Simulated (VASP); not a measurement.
Computed with LDA (Ceperley-Alder, Perdew-Zunger), VASP's LDA PAW potentials (set 64) (plane waves; VASP).

VASP ran on this input.

**INCAR**
```
SYSTEM = TlBr
PREC = Accurate
ENCUT = 500
EDIFF = 1E-6
NELM = 100
ALGO = Normal
LREAL = .FALSE.
LASPH = .TRUE.
ISMEAR = 1
SIGMA = 0.1
LMAXMIX = 4
LWAVE = .FALSE.
LCHARG = .FALSE.
IBRION = 2
ISIF = 3
NSW = 40
EDIFFG = -0.02
PSTRESS = 450
```

File KPOINTS:
```
Automatic mesh
0
Gamma
11 11 11
0 0 0
```

POSCAR:
```
TlBr
1
    3.4034202781     0.0000000000     0.0000000000
    0.0000000000     3.4034202781     0.0000000000
    0.0000000000     0.0000000000     3.4034202781
Tl Br
1 1
Direct
  0.0000000000   0.0000000000   0.0000000000
  0.5000000000   0.5000000000   0.5000000000
```

POTCAR, in this order: Tl_d Br (LDA.64 set). Program: vasp_std.

Output

File OUTCAR:
```
 ion  position               nearest neighbor table
   1  0.000  0.000  0.000-   2 2.95   2 2.95   2 2.95   2 2.95   2 2.95   2 2.95   2 2.95   2 2.95
  LATTYP: Found a simple cubic cell.
 ALAT       =     3.4034202781
 Subroutine PRICEL returns:
 Original cell was already a primitive cell.
 Subroutine GETGRP returns: Found 48 space group operations
The static configuration has the point symmetry O_h .
The dynamic configuration has the point symmetry O_h .
 Subroutine INISYM returns: Found 48 space group operations
 Subroutine IBZKPT returns following result:
 Found     56 irreducible k-points:

 Following reciprocal coordinates:
            Coordinates               Weight
  0.000000  0.000000  0.000000      1.000000
  0.090909  0.000000  0.000000      6.000000
  0.181818  0.000000  0.000000      6.000000
  0.272727  0.000000  0.000000      6.000000
  0.363636  0.000000  0.000000      6.000000
  0.454545  0.000000  0.000000      6.000000
  0.090909  0.090909  0.000000     12.000000
  0.181818  0.090909  0.000000     24.000000
  0.272727  0.090909  0.000000     24.000000
  0.363636  0.090909  0.000000     24.000000
...
```

File OSZICAR:
```
       N       E                     dE             d eps       ncg     rms          rms(c)
DAV:   1     0.100639901342E+03    0.10064E+03   -0.10415E+04  1632   0.128E+03
DAV:   2    -0.260347543936E+01   -0.10324E+03   -0.10044E+03  1958   0.269E+02
DAV:   3    -0.549938621320E+01   -0.28959E+01   -0.28860E+01  1760   0.415E+01
DAV:   4    -0.551326629470E+01   -0.13880E-01   -0.13880E-01  1838   0.330E+00
DAV:   5    -0.551337064736E+01   -0.10435E-03   -0.10435E-03  1748   0.281E-01    0.105E+01
DAV:   6    -0.542124032038E+01    0.92130E-01   -0.16144E-01  1646   0.341E+00    0.655E+00
DAV:   7    -0.541289984110E+01    0.83405E-02   -0.87054E-02  1718   0.214E+00    0.100E+00
DAV:   8    -0.541024878736E+01    0.26511E-02   -0.17418E-02  1628   0.115E+00    0.113E-01
DAV:   9    -0.541029434558E+01   -0.45558E-04   -0.93022E-04  1724   0.255E-01    0.586E-02
DAV:  10    -0.541028424883E+01    0.10097E-04   -0.13229E-04  1722   0.113E-01    0.160E-02
DAV:  11    -0.541028080104E+01    0.34478E-05   -0.25968E-05  1658   0.479E-02    0.639E-03
DAV:  12    -0.541028096443E+01   -0.16339E-06   -0.17515E-06  1294   0.118E-02
   1 F= 0.56622952E+01 E0= 0.56624741E+01  d E =0.566230E+01
       N       E                     dE             d eps       ncg     rms          rms(c)
DAV:   1    -0.160049012957E+02   -0.10595E+02   -0.24439E+02  1604   0.150E+02    0.299E+01
DAV:   2    -0.346263192987E+01    0.12542E+02   -0.30243E+01  1580   0.687E+01    0.845E+00
DAV:   3    -0.192449936749E+01    0.15381E+01   -0.31504E+00  1688   0.196E+01    0.358E+00
DAV:   4    -0.186739704353E+01    0.57102E-01   -0.24478E-01  1748   0.490E+00    0.201E+00
DAV:   5    -0.187209302952E+01   -0.46960E-02   -0.27729E-02  1742   0.154E+00    0.627E-01
DAV:   6    -0.187360378242E+01   -0.15108E-02   -0.26490E-03  1802   0.574E-01    0.173E-01
DAV:   7    -0.187351614410E+01    0.87638E-04   -0.27176E-04  1664   0.179E-01    0.253E-02
DAV:   8    -0.187351331966E+01    0.28244E-05   -0.13046E-05  1814   0.485E-02    0.157E-02
DAV:   9    -0.187351375865E+01   -0.43899E-06   -0.12434E-06   862   0.165E-02
   2 F= 0.64923443E+01 E0= 0.64922996E+01  d E =0.830049E+00
       N       E                     dE             d eps       ncg     rms          rms(c)
DAV:   1    -0.109704880769E+02   -0.90970E+01   -0.12630E+02  1586   0.128E+02    0.145E+01
DAV:   2    -0.574466286361E+01    0.52258E+01   -0.84913E+00  1568   0.301E+01    0.853E+00
DAV:   3    -0.474891219287E+01    0.99575E+00   -0.28128E+00  1580   0.170E+01    0.710E+00
DAV:   4    -0.471307007765E+01    0.35842E-01   -0.81693E-02  1682   0.258E+00    0.187E+00
DAV:   5    -0.470682764849E+01    0.62424E-02   -0.21255E-02  1712   0.177E+00    0.183E-01
DAV:   6    -0.470678206841E+01    0.45580E-04   -0.99895E-04  1676   0.273E-01    0.821E-02
DAV:   7    -0.470678696992E+01   -0.49015E-05   -0.29464E-05  1712   0.473E-02    0.319E-02
DAV:   8    -0.470678294823E+01    0.40217E-05   -0.24352E-05  1580   0.570E-02    0.146E-02
DAV:   9    -0.470678222219E+01    0.72604E-06   -0.43572E-06  1556   0.270E-02
   3 F= 0.55066659E+01 E0= 0.55069029E+01  d E =-.155629E+00
       N       E                     dE             d eps       ncg     rms          rms(c)
DAV:   1    -0.468449390030E+01    0.22289E-01   -0.16962E-02  1604   0.133E+00    0.172E-01
DAV:   2    -0.468371810763E+01    0.77579E-03   -0.14365E-03  1568   0.415E-01    0.787E-02
DAV:   3    -0.468359421077E+01    0.12390E-03   -0.43017E-04  1592   0.218E-01    0.549E-02
DAV:   4    -0.468359220512E+01    0.20057E-05   -0.14137E-05  1676   0.337E-02    0.113E-02
DAV:   5    -0.468359199545E+01    0.20967E-06   -0.18507E-06   900   0.172E-02
   4 F= 0.55064832E+01 E0= 0.55067634E+01  d E =-.155812E+00
```

OUTCAR:
```
------------------------ aborting loop because EDIFF is reached ----------------------------------------
  FORCE on cell =-STRESS in cart. coord.  units (eV):
  Direction    XX          YY          ZZ          XY          YZ          ZX
  --------------------------------------------------------------------------------------
  Total       10.1645614     10.1645614     10.1645614      0.0000000      0.0000000      0.0000000
  in kB      448.8732976    448.8732976    448.8732976      0.0000000      0.0000000      0.0000000
  external PRESSURE =      -1.1267024 kB  Pullay stress =     450.0000000 kB
  volume of cell :       36.28
      direct lattice vectors                 reciprocal lattice vectors
     3.310486481  0.000000000 -0.000000000     0.302070407 -0.000000000 -0.000000000
     0.000000000  3.310486481 -0.000000000    -0.000000000  0.302070407 -0.000000000
     0.000000000  0.000000000  3.310486481     0.000000000  0.000000000  0.302070407
  FREE ENERGIE OF THE ION-ELECTRON SYSTEM (eV)
  ---------------------------------------------------
  free  energy   TOTEN  =        -4.6835919954 eV

  energy  without entropy=       -4.6827512671  energy(sigma->0) =       -4.68331175
  enthalpy is  TOTEN    =         5.5064831660 eV   P V=       10.1900751614

 reached required accuracy - stopping structural energy minimisation
```
(Selected blocks of OUTCAR.)

File CONTCAR:
```
TlBr
   1.00000000000000
     3.3104864806931724    0.0000000000000000   -0.0000000000000000
     0.0000000000000000    3.3104864806931724   -0.0000000000000000
     0.0000000000000000    0.0000000000000000    3.3104864806931724
  Tl              Br
     1     1
Direct
     0.0000000000000000    0.0000000000000000    0.0000000000000000
     0.5000000000000000    0.5000000000000000    0.5000000000000000
```

Energy and stress use the plane-wave basis of the starting cell.

The compound is TlBr in the CsCl type structure. This run relaxes it under an external pressure of 45 GPa. Symmetry was kept, so distortions that lower it aren't found.
